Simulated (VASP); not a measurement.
All values below come from PBE GGA, VASP's PBE PAW potentials (set 64) (plane waves; VASP).

VASP input:

KPOINTS:
```
k-points along high-symmetry lines
15
Line-mode
Reciprocal
  0.000000   0.000000   0.000000 ! GAMMA
  0.000000   0.500000   0.000000 ! X

  0.000000   0.500000   0.000000 ! X
  0.500000   0.500000   0.000000 ! M

  0.500000   0.500000   0.000000 ! M
  0.000000   0.000000   0.000000 ! GAMMA

  0.000000   0.000000   0.000000 ! GAMMA
  0.500000   0.500000   0.500000 ! R

  0.500000   0.500000   0.500000 ! R
  0.000000   0.500000   0.000000 ! X

  0.500000   0.500000   0.500000 ! R
  0.500000   0.500000   0.000000 ! M
```

### INCAR
```
# general
SYSTEM   =  CoAl
PREC     =  Accurate
ENCUT    =  520   # plane-wave cut-off (eV)
LREAL    =  F
LASPH    =  T
ICHARG   =  11

# electronic loop
EDIFF    =  1E-7   # SCF stop (eV)
NELM     =  100   # most electronic steps
ALGO     =  Normal
LMAXMIX  =  4

# smearing
ISMEAR   =  0
SIGMA    =  0.05

# functional
GGA      =  PE   # PBE

# output
LWAVE    =  F
LCHARG   =  F
LORBIT   =  11   # lm-projected
```

File POSCAR:
```
CoAl
1.0
  2.8512416412   0.0000000000   0.0000000000
  0.0000000000   2.8512416412   0.0000000000
  0.0000000000   0.0000000000   2.8512416412
Al Co
1 1
Cart
  1.4256208206   1.4256208206   1.4256208206
  0.0000000000   0.0000000000   0.0000000000
```

POTCAR, in this order: Al Co (PBE.64 set). Program: vasp_std. Read from the step before: CHGCAR.

The resulting files:

OSZICAR:
```
       N       E                     dE             d eps       ncg     rms          rms(c)
DAV:   1     0.385587855071E+02    0.38559E+02   -0.55508E+03  1816   0.128E+03
DAV:   2    -0.973645275039E+01   -0.48295E+02   -0.44938E+02  1822   0.193E+02
DAV:   3    -0.109200925401E+02   -0.11836E+01   -0.11771E+01  2240   0.401E+01
DAV:   4    -0.109374375734E+02   -0.17345E-01   -0.17340E-01  2224   0.410E+00
DAV:   5    -0.109380314989E+02   -0.59393E-03   -0.59389E-03  2222   0.729E-01
DAV:   6    -0.109380589727E+02   -0.27474E-04   -0.27474E-04  2518   0.124E-01
DAV:   7    -0.109380591471E+02   -0.17432E-06   -0.17551E-06  2178   0.103E-02
DAV:   8    -0.109380591546E+02   -0.75104E-08   -0.71194E-08  1728   0.142E-03
   1 F= -.10938059E+02 E0= -.10937438E+02  d E =-.124166E-02
```

OUTCAR:
```
 val. band max:       10.6316202267   @ k =   0.2857   0.5000   0.0000

 cond. band min:      10.6640773701   @ k =   0.2500   0.5000   0.0000



 k-point     1 :       0.0000    0.0000    0.0000
  band No.  band energies     occupation
      1      -0.5085      2.00000
      2       7.5993      2.00000
      3       7.5993      2.00000
      4       9.7098      2.00000
      5       9.7098      2.00000
      6       9.7098      2.00000
      7      16.5157      0.00000
      8      16.5157      0.00000
      9      16.5157      0.00000
     10      19.2842      0.00000

 k-point     2 :       0.0000    0.0357    0.0000
  band No.  band energies     occupation
      1      -0.4843      2.00000
      2       7.5974      2.00000
      3       7.6061      2.00000
      4       9.6965      2.00000
      5       9.6965      2.00000
      6       9.7112      2.00000
      7      16.2334      0.00000
      8      16.5497      0.00000
      9      16.5497      0.00000
     10      19.2812      0.00000

 k-point     3 :       0.0000    0.0714    0.0000
  band No.  band energies     occupation
      1      -0.4118      2.00000
      2       7.5898      2.00000
      3       7.6261      2.00000
      4       9.6578      2.00000
      5       9.6578      2.00000
      6       9.7152      2.00000
      7      15.5929      0.00000
      8      16.6508      0.00000
      9      16.6508      0.00000
     10      19.2720      0.00000

 k-point     4 :       0.0000    0.1071    0.0000
  band No.  band energies     occupation
      1      -0.2914      2.00000
      2       7.5715      2.00000
      3       7.6586      2.00000
      4       9.5969      2.00000
      5       9.5969      2.00000
      6       9.7218      2.00000
      7      14.8327      0.00000
      8      16.8157      0.00000
      9      16.8157      0.00000
     10      19.2568      0.00000

 k-point     5 :       0.0000    0.1429    0.0000
  band No.  band energies     occupation
...
```

The density is held fixed in this step, so its total energy and stress have no physical meaning.

The compound is CoAl in the CsCl type structure, and it is a metal. The band maximum and minimum printed in OUTCAR are only the highest filled and lowest empty states at the sampled k-points, so their small difference is no band gap. It was relaxed first. The run is not spin-polarised, so no magnetic state was tried.
